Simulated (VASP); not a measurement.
```xyz
2
Lattice="1.6749 0.9670 3.7320 -1.6749 0.9670 3.7320 0.0000 -1.9341 3.7320" Properties=species:S:1:pos:R:3 pbc="T T T"
O      0.0000     0.0000    10.5846
O      0.0000     0.0000     0.6114
```

Calculation: r2SCAN meta-GGA, VASP's PBE PAW potentials (set 64) (plane waves; VASP). Run with 520 eV cut-off, 8×8×8 Γ-centred mesh, Gaussian smearing of 0.050 eV, potentials O.

The run has a spin-polarised start. Other spin orders were not tried in this run.

Task: The ions, cell shape and volume are relaxed. What does this cell relax into?

Result: 
```xyz
2
Lattice="1.6636 0.9605 3.7111 -1.6636 0.9605 3.7111 0.0000 -1.9210 3.7111" Properties=species:S:1:pos:R:3 pbc="T T T"
O      0.0000     0.0000    10.5218
O      0.0000     0.0000     0.6117
```
Space group R-3m (166), at a tolerance of 0.03 Å. The cell ends with 2.00 μB, on the sites 0.83 0.83 μB.

Task: How do energy and volume change from the first to the last step?

Result: The energy (σ→0) changes by -0.2 meV/atom and the volume by -1.9 %, in 8 ionic steps. The plane-wave set stays that of the starting cell. In so soft a molecular crystal, the Pulay stress this leaves can shift the volume by as much as the change seen here, so the shrinkage needs a restart from the final cell or a higher cut-off to confirm it.

The structure comes from a computed database's O2 entry (R-3m); how it stands against other phases isn't given here. This run relaxes it. Symmetry was kept, so distortions that lower it aren't found.
